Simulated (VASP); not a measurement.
Level of theory: PBE GGA, VASP's PBE PAW potentials (set 64) (plane waves; VASP 6.6.1).

VASP input:

File POSCAR:
```
Pt, (111) planes slid
2.7718590
  1.0000000000   0.0000000000   0.0000000000
 -0.4999998196   0.8660252921   0.0000000000
 -0.1249998647  -0.0721688946   7.3484679416
Pt
9
Cart
  0.0000005000  -0.0000002887   0.0007348468
  0.5000002018   0.2886751561   0.8172304682
 -0.0000000963   0.5773506010   1.6337260897
 -0.0000000749  -0.0000001123   2.4502217112
  0.4999996270   0.2886753326   3.2667173326
  0.0000007038   0.5773498392   4.0832203025
  0.0000002252  -0.0000000080   4.8997159240
  0.5000004271   0.2886745708   5.7162115454
  0.0000001289   0.5773500156   6.5327071669
```

### KPOINTS
```
K-points
0
gamma
 14 14 2
0 0 0
```

INCAR:
```
! general
SYSTEM   =  Pt, (111) planes slid
PREC     =  Normal
ENCUT    =  400
LREAL    =  Auto
LASPH    =  T
SYMPREC  =  1E-4

! electronic loop
EDIFF    =  1E-6
NELM     =  100
NELMIN   =  4
ALGO     =  Normal
LMAXMIX  =  6

! smearing
ISMEAR   =  1
SIGMA    =  0.1

! functional
GGA      =  PE

! output
LWAVE    =  F
LCHARG   =  F
LORBIT   =  11
LVHAR    =  T
```

POTCAR, in this order: Pt (PBE.64 set). Program: vasp_std. Read from the step before: WAVECAR.

What will the output report for the number of irreducible k-points (NKPTS), largest plane-wave count, number of space-group operations, FFT grid (NGX, NGY, NGZ)?

```
Quantity                                       Result
--------------------------------------  -------------
number of irreducible k-points (NKPTS)            114
largest plane-wave count                         2503
number of space-group operations                    4
FFT grid (NGX, NGY, NGZ)                14 × 14 × 100
```

The cell is a supercell, built from Pt (fcc). VASP warned that the highest band is occupied, so more bands are needed.
